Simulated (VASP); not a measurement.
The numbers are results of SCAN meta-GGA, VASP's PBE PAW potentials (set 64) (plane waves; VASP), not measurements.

The input files of a VASP run:

### INCAR
```
# general
SYSTEM =TiSe2
PREC   =Accurate
ENCUT  =520
LREAL  =.False.   # projection in real space or not
LASPH  =.True.   # aspherical one-centre terms

# electronic loop
EDIFF  =1E-7   # SCF stop (eV)
NELM   =100
ALGO   =Normal   # blocked Davidson
LMAXMIX=4   # l cut-off of mixed one-centre charges
LMIXTAU=.True.

# smearing
ISMEAR =1
SIGMA  =0.1

# functional
METAGGA=SCAN

# ions
IBRION =2   # conjugate gradients
NSW    =30   # most ionic steps
ISIF   =4   # ions and shape, fixed volume
EDIFFG =-0.01   # ionic stop

# output
LWAVE  =.False.
LCHARG =.False.
```

File POSCAR:
```
TiSe2
1
    1.7552822387    -3.0402380891     0.0000000000
    1.7552822387     3.0402380891     0.0000000000
    0.0000000000     0.0000000000     6.1753222973
Ti Se
1 2
Direct
  0.0000000000   0.0000000000   0.0000000000
  0.3333330000   0.6666670000   0.2439036172
  0.6666670000   0.3333330000   0.7560963828
```

### KPOINTS
```
Automatic mesh
0
Gamma
10 10 5
0 0 0
```

POTCAR, in this order: Ti_sv Se (PBE.64 set). Program: vasp_std.

Output

### OUTCAR
```
 ion  position               nearest neighbor table
   1  0.000  0.000  0.000-   2 2.53   3 2.53   3 2.53   2 2.53   3 2.53   2 2.53
   2  0.333  0.667  0.244-   1 2.53   1 2.53   1 2.53
   3  0.667  0.333  0.756-   1 2.53   1 2.53   1 2.53
  LATTYP: Found a hexagonal cell.
 ALAT       =     3.5105645381
 C/A-ratio  =     1.7590681585
 Subroutine PRICEL returns:
 Original cell was already a primitive cell.
 Subroutine GETGRP returns: Found 12 space group operations
The static configuration has the point symmetry D_3d.
The dynamic configuration has the point symmetry D_3d.
 Subroutine INISYM returns: Found 12 space group operations
 Subroutine IBZKPT returns following result:
 Found     58 irreducible k-points:

 Following reciprocal coordinates:
            Coordinates               Weight
  0.000000  0.000000  0.000000      1.000000
  0.100000 -0.000000  0.000000      6.000000
  0.200000 -0.000000  0.000000      6.000000
  0.300000  0.000000  0.000000      6.000000
  0.400000  0.000000  0.000000      6.000000
  0.500000  0.000000  0.000000      3.000000
  0.100000  0.100000  0.000000      6.000000
...
```

**OSZICAR**
```
...
DAV:   1     0.160767363071E+03    0.16077E+03   -0.11947E+04  1856   0.149E+03
DAV:   2    -0.454011633232E+02   -0.20617E+03   -0.20422E+03  2000   0.378E+02
DAV:   3    -0.674973875317E+02   -0.22096E+02   -0.21516E+02  2984   0.109E+02
DAV:   4    -0.681427348119E+02   -0.64535E+00   -0.64484E+00  2296   0.195E+01
DAV:   5    -0.681751748708E+02   -0.32440E-01   -0.32435E-01  3016   0.348E+00    0.137E+01
DAV:   6    -0.627077536997E+02    0.54674E+01   -0.37911E+01  2408   0.589E+01    0.803E+00
DAV:   7    -0.604863054242E+02    0.22214E+01   -0.17018E+01  2544   0.283E+01    0.472E+00
DAV:   8    -0.592918713875E+02    0.11944E+01   -0.39723E+00  2360   0.151E+01    0.218E+00
DAV:   9    -0.598127014191E+02   -0.52083E+00   -0.85709E-01  1856   0.850E+00    0.116E+00
DAV:  10    -0.599507395587E+02   -0.13804E+00   -0.20145E-01  1896   0.530E+00    0.187E-01
DAV:  11    -0.599669877516E+02   -0.16248E-01   -0.77707E-02  1864   0.314E+00    0.179E-01
DAV:  12    -0.599882107570E+02   -0.21223E-01   -0.81541E-03  1968   0.110E+00    0.927E-02
DAV:  13    -0.599915232917E+02   -0.33125E-02   -0.72665E-03  1968   0.875E-01    0.480E-02
DAV:  14    -0.599918297255E+02   -0.30643E-03   -0.78559E-04  2240   0.333E-01    0.406E-02
DAV:  15    -0.599918915012E+02   -0.61776E-04   -0.49278E-05  2560   0.645E-02    0.509E-02
DAV:  16    -0.599918948245E+02   -0.33233E-05   -0.84440E-04  2056   0.276E-01    0.259E-02
DAV:  17    -0.599919743044E+02   -0.79480E-04   -0.21833E-04  2056   0.135E-01    0.107E-02
DAV:  18    -0.599919681135E+02    0.61908E-05   -0.10353E-05  2048   0.303E-02    0.486E-03
DAV:  19    -0.599919685452E+02   -0.43164E-06   -0.32697E-06  1968   0.221E-02    0.162E-03
DAV:  20    -0.599919688760E+02   -0.33087E-06   -0.24437E-06  1928   0.179E-02    0.689E-04
DAV:  21    -0.599919695727E+02   -0.69664E-06   -0.13709E-07  1384   0.430E-03    0.914E-04
DAV:  22    -0.599919686631E+02    0.90953E-06   -0.15690E-07  1400   0.364E-03    0.453E-04
DAV:  23    -0.599919684780E+02    0.18509E-06   -0.29730E-08  1032   0.184E-03    0.262E-04
DAV:  24    -0.599919681487E+02    0.32935E-06   -0.60362E-09  1016   0.860E-04    0.135E-04
DAV:  25    -0.599919678750E+02    0.27369E-06   -0.20684E-09  1000   0.476E-04    0.109E-04
DAV:  26    -0.599919678990E+02   -0.23968E-07   -0.14525E-09  1008   0.466E-04
   1 F= -.59991968E+02 E0= -.59992037E+02  d E =-.599920E+02
       N       E                     dE             d eps       ncg     rms          rms(c)
DAV:   1    -0.599950806514E+02   -0.31128E-02   -0.56444E-01  1856   0.383E+00    0.260E-01
DAV:   2    -0.599988968641E+02   -0.38162E-02   -0.22358E-02  1912   0.106E+00    0.172E-01
DAV:   3    -0.599996637549E+02   -0.76689E-03   -0.10919E-03  2536   0.319E-01    0.990E-02
DAV:   4    -0.599996272764E+02    0.36478E-04   -0.37797E-04  2216   0.123E-01    0.685E-02
DAV:   5    -0.599995609448E+02    0.66332E-04   -0.20522E-04  2280   0.112E-01    0.157E-02
DAV:   6    -0.599995265657E+02    0.34379E-04   -0.33336E-05  1976   0.573E-02    0.559E-03
DAV:   7    -0.599995161479E+02    0.10418E-04   -0.24761E-05  1904   0.488E-02    0.576E-03
DAV:   8    -0.599995199846E+02   -0.38367E-05   -0.76172E-06  1912   0.290E-02    0.175E-03
DAV:   9    -0.599995180858E+02    0.18989E-05   -0.37595E-07  2368   0.603E-03    0.115E-03
DAV:  10    -0.599995159201E+02    0.21657E-05   -0.16154E-07  1248   0.425E-03    0.301E-04
DAV:  11    -0.599995165663E+02   -0.64622E-06   -0.69633E-08  1024   0.267E-03    0.159E-04
DAV:  12    -0.599995163063E+02    0.25999E-06   -0.94138E-09  1008   0.921E-04    0.742E-05
DAV:  13    -0.599995161909E+02    0.11536E-06   -0.23077E-09  1008   0.479E-04    0.869E-05
DAV:  14    -0.599995161808E+02    0.10180E-07   -0.65775E-10   992   0.229E-04
   2 F= -.59999516E+02 E0= -.59999577E+02  d E =-.754828E-02
       N       E                     dE             d eps       ncg     rms          rms(c)
DAV:   1    -0.599989435116E+02    0.57268E-03   -0.23534E-01  1856   0.247E+00    0.169E-01
DAV:   2    -0.600005476176E+02   -0.16041E-02   -0.93283E-03  1904   0.682E-01    0.110E-01
DAV:   3    -0.600008272398E+02   -0.27962E-03   -0.48066E-04  2528   0.209E-01    0.629E-02
DAV:   4    -0.600007959143E+02    0.31326E-04   -0.15540E-04  2224   0.794E-02    0.449E-02
DAV:   5    -0.600007460249E+02    0.49889E-04   -0.81927E-05  2304   0.711E-02    0.103E-02
DAV:   6    -0.600007235255E+02    0.22499E-04   -0.13932E-05  1992   0.375E-02    0.366E-03
DAV:   7    -0.600007157020E+02    0.78235E-05   -0.10012E-05  1904   0.319E-02    0.379E-03
DAV:   8    -0.600007169065E+02   -0.12045E-05   -0.31143E-06  1912   0.190E-02    0.113E-03
DAV:   9    -0.600007155530E+02    0.13535E-05   -0.17135E-07  1728   0.424E-03    0.727E-04
DAV:  10    -0.600007143780E+02    0.11750E-05   -0.68193E-08  1008   0.278E-03    0.139E-04
DAV:  11    -0.600007145857E+02   -0.20764E-06   -0.27761E-08  1016   0.173E-03    0.112E-04
DAV:  12    -0.600007143856E+02    0.20009E-06   -0.44667E-09  1008   0.631E-04    0.599E-05
DAV:  13    -0.600007143222E+02    0.63394E-07   -0.12712E-09   976   0.341E-04
   3 F= -.60000714E+02 E0= -.60000776E+02  d E =-.874642E-02
       N       E                     dE             d eps       ncg     rms          rms(c)
DAV:   1    -0.600070182323E+02   -0.63038E-02   -0.33556E-01  1856   0.663E+00    0.481E-01
DAV:   2    -0.600045247709E+02    0.24935E-02   -0.46374E-02  1968   0.165E+00    0.354E-01
DAV:   3    -0.600030508740E+02    0.14739E-02   -0.15599E-02  2496   0.986E-01    0.177E-01
DAV:   4    -0.600025262734E+02    0.52460E-03   -0.31100E-03  2296   0.436E-01    0.446E-02
DAV:   5    -0.600025241494E+02    0.21240E-05   -0.29505E-04  2008   0.190E-01    0.161E-02
DAV:   6    -0.600025351839E+02   -0.11035E-04   -0.18177E-04  1880   0.182E-01    0.830E-03
DAV:   7    -0.600025434739E+02   -0.82900E-05   -0.79277E-05  1904   0.116E-01    0.489E-03
DAV:   8    -0.600025460307E+02   -0.25568E-05   -0.18236E-05  1952   0.525E-02    0.279E-03
DAV:   9    -0.600025484123E+02   -0.23816E-05   -0.35052E-06  2144   0.246E-02    0.111E-03
DAV:  10    -0.600025491508E+02   -0.73848E-06   -0.12596E-06  1976   0.138E-02    0.550E-04
DAV:  11    -0.600025494896E+02   -0.33884E-06   -0.40003E-07  1920   0.835E-03    0.238E-04
DAV:  12    -0.600025496188E+02   -0.12913E-06   -0.34321E-08  1016   0.226E-03    0.134E-04
DAV:  13    -0.600025497607E+02   -0.14191E-06   -0.45310E-09  1008   0.912E-04    0.668E-05
DAV:  14    -0.600025498054E+02   -0.44677E-07   -0.22672E-09   952   0.633E-04
   4 F= -.60002550E+02 E0= -.60002644E+02  d E =-.183548E-02
       N       E                     dE             d eps       ncg     rms          rms(c)
DAV:   1    -0.600062883747E+02   -0.37386E-02   -0.25261E-01  1856   0.575E+00    0.417E-01
DAV:   2    -0.600044128618E+02    0.18755E-02   -0.34419E-02  1952   0.143E+00    0.305E-01
DAV:   3    -0.600033161218E+02    0.10967E-02   -0.11529E-02  2504   0.846E-01    0.153E-01
DAV:   4    -0.600029209861E+02    0.39514E-03   -0.23127E-03  2312   0.374E-01    0.383E-02
DAV:   5    -0.600029204392E+02    0.54697E-06   -0.21591E-04  2000   0.162E-01    0.138E-02
DAV:   6    -0.600029279696E+02   -0.75305E-05   -0.13259E-04  1856   0.154E-01    0.718E-03
DAV:   7    -0.600029365154E+02   -0.85458E-05   -0.59670E-05  1888   0.986E-02    0.428E-03
DAV:   8    -0.600029389307E+02   -0.24153E-05   -0.14349E-05  1936   0.459E-02    0.246E-03
DAV:   9    -0.600029407278E+02   -0.17971E-05   -0.25548E-06  2128   0.209E-02    0.101E-03
DAV:  10    -0.600029412633E+02   -0.53558E-06   -0.91794E-07  1992   0.117E-02    0.471E-04
DAV:  11    -0.600029414451E+02   -0.18178E-06   -0.29793E-07  1912   0.726E-03    0.223E-04
DAV:  12    -0.600029415495E+02   -0.10442E-06   -0.24950E-08  1008   0.191E-03    0.123E-04
DAV:  13    -0.600029416724E+02   -0.12287E-06   -0.39522E-09   984   0.847E-04    0.609E-05
DAV:  14    -0.600029417366E+02   -0.64189E-07   -0.20859E-09   984   0.598E-04
   5 F= -.60002942E+02 E0= -.60003078E+02  d E =-.222741E-02
```

OUTCAR:
```
------------------------ aborting loop because EDIFF is reached ----------------------------------------
  FORCE on cell =-STRESS in cart. coord.  units (eV):
  Direction    XX          YY          ZZ          XY          YZ          ZX
  --------------------------------------------------------------------------------------
  Total        0.4275472      0.4275473      0.4686739      0.0000000      0.0000000     -0.0000000
  in kB       10.3932293     10.3932298     11.3929759      0.0000000      0.0000000     -0.0000000
  external PRESSURE =      10.7264783 kB  Pullay stress =       0.0000000 kB
  volume of cell :       65.91
      direct lattice vectors                 reciprocal lattice vectors
     1.764719404 -3.056583748 -0.000000000     0.283331162 -0.163581319 -0.000000000
     1.764719404  3.056583748  0.000000000     0.283331162  0.163581319  0.000000000
    -0.000000000 -0.000000000  6.109451511     0.000000000 -0.000000000  0.163680815
 POSITION                                       TOTAL-FORCE (eV/Angst)
 -----------------------------------------------------------------------------------
     -0.00000     -0.00000      0.00000        -0.000000     -0.000000      0.000000
      1.76472      1.01886      1.52392         0.000000      0.000000      0.007676
      1.76472     -1.01886      4.58554        -0.000000     -0.000000     -0.007676
 -----------------------------------------------------------------------------------
    total drift:                               -0.000000      0.000000      0.000000
  FREE ENERGIE OF THE ION-ELECTRON SYSTEM (eV)
  ---------------------------------------------------
  free  energy   TOTEN  =       -60.0029417366 eV

  energy  without entropy=      -60.0033510016  energy(sigma->0) =      -60.00307816

 reached required accuracy - stopping structural energy minimisation
```
(Selected blocks of OUTCAR.)

**CONTCAR**
```
TiSe2
   1.00000000000000
     1.7647194038300260   -3.0565837480733284   -0.0000000000000000
     1.7647194038300260    3.0565837480733284    0.0000000000000000
    -0.0000000000000000   -0.0000000000000000    6.1094515110268475
  Ti              Se
     1     2
Direct
     0.0000000000000000    0.0000000000000000    0.0000000000000000
     0.3333330000000032    0.6666669999999968    0.2494356824738674
     0.6666669999999968    0.3333330000000032    0.7505643175261326
```

**OUTCAR**
```
 val. band max:        4.5453978287   @ k =   0.0000   0.4000   0.4000

 cond. band min:       4.6386299202   @ k =   0.0000   0.4000   0.2000


 Fermi energy:         4.5752430481

 k-point     1 :       0.0000    0.0000    0.0000
  band No.  band energies     occupation
      1     -55.7657      2.00000
      2     -30.8719      2.00000
      3     -30.8618      2.00000
      4     -30.8618      2.00000
      5     -10.0745      2.00000
      6      -8.6637      2.00000
      7      -0.9885      2.00000
      8       1.9289      2.00000
      9       1.9289      2.00000
     10       4.4192      2.04979
     11       4.8718     -0.00023
     12       4.8718     -0.00023
     13       5.0489     -0.00000
     14       5.0489     -0.00000
     15       5.3278     -0.00000
     16       7.9958      0.00000

 k-point     2 :       0.1000   -0.0000    0.0000
  band No.  band energies     occupation
      1     -55.7649      2.00000
      2     -30.8708      2.00000
      3     -30.8698      2.00000
      4     -30.8638      2.00000
      5      -9.9623      2.00000
      6      -8.6250      2.00000
      7      -0.8419      2.00000
      8       1.6683      2.00000
      9       1.9574      2.00000
     10       3.7889      2.00000
     11       4.2559      2.00006
     12       4.4277      2.05748
     13       5.1598     -0.00000
     14       5.5895     -0.00000
     15       5.6292     -0.00000
     16       7.6745      0.00000

 k-point     3 :       0.2000   -0.0000    0.0000
  band No.  band energies     occupation
      1     -55.7630      2.00000
      2     -30.8938      2.00000
      3     -30.8690      2.00000
      4     -30.8647      2.00000
      5      -9.6466      2.00000
      6      -8.5230      2.00000
      7      -0.4225      2.00000
      8       1.1299      2.00000
      9       2.0140      2.00000
     10       2.2419      2.00000
     11       3.6458      2.00000
     12       4.0470      2.00000
     13       5.0228     -0.00000
...
```

The compound is TiSe2 in the 1T layered structure. This cell is one point of a volume scan, at 0.97 of the reference volume. Symmetry was kept, so distortions that lower it aren't found.
